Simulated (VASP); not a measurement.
OSZICAR of a VASP run on SiSe2 (relaxed from the SiS2 structure, space group Ibam):

### OSZICAR
```
       N       E                     dE             d eps       ncg     rms          rms(c)
DAV:   1     0.153517970923E+03    0.15352E+03   -0.10608E+04  1080   0.104E+03
DAV:   2    -0.147559214795E+02   -0.16827E+03   -0.16334E+03  1564   0.188E+02
DAV:   3    -0.278097114572E+02   -0.13054E+02   -0.12972E+02  1288   0.608E+01
DAV:   4    -0.280816296172E+02   -0.27192E+00   -0.27118E+00  1408   0.974E+00
DAV:   5    -0.280878989458E+02   -0.62693E-02   -0.62666E-02  1308   0.145E+00    0.944E+00
DAV:   6    -0.276886266746E+02    0.39927E+00   -0.51615E-01  1292   0.327E+00    0.549E+00
DAV:   7    -0.275878415601E+02    0.10079E+00   -0.49845E-01  1172   0.329E+00    0.885E-01
DAV:   8    -0.275903659158E+02   -0.25244E-02   -0.35242E-02  1288   0.103E+00    0.360E-01
DAV:   9    -0.275912902736E+02   -0.92436E-03   -0.18354E-03  1288   0.269E-01    0.146E-01
DAV:  10    -0.275915033915E+02   -0.21312E-03   -0.31338E-04  1304   0.987E-02    0.572E-02
DAV:  11    -0.275916179850E+02   -0.11459E-03   -0.13157E-04  1196   0.727E-02    0.220E-02
DAV:  12    -0.275916270267E+02   -0.90417E-05   -0.12754E-05  1296   0.211E-02    0.129E-02
DAV:  13    -0.275916276917E+02   -0.66495E-06   -0.20345E-06   820   0.829E-03
   1 F= -.27591628E+02 E0= -.27591628E+02  d E =-.695464E-15
```

Question: Which electronic solver shows in the log?

Answer: It is blocked Davidson (ALGO = Normal, or the opening steps of other solvers). The INCAR had ALGO = Normal.

Question: Can the final energy be trusted as converged?

Answer: Self-consistency was reached. It stopped with EDIFF = 1E-6, NELM = 100 (PBE GGA, plane waves, VASP's PBE PAW potentials (set 64)). Without a dispersion term in the relaxation, distances and binding between the weakly bound layers, chains or molecules are unreliable, and so is what depends on them.

The structure was generated: SiSe2 was put into the SiS2 type (Ibam), which need not be its known phase. It was relaxed first, which changed the volume by +14 %.
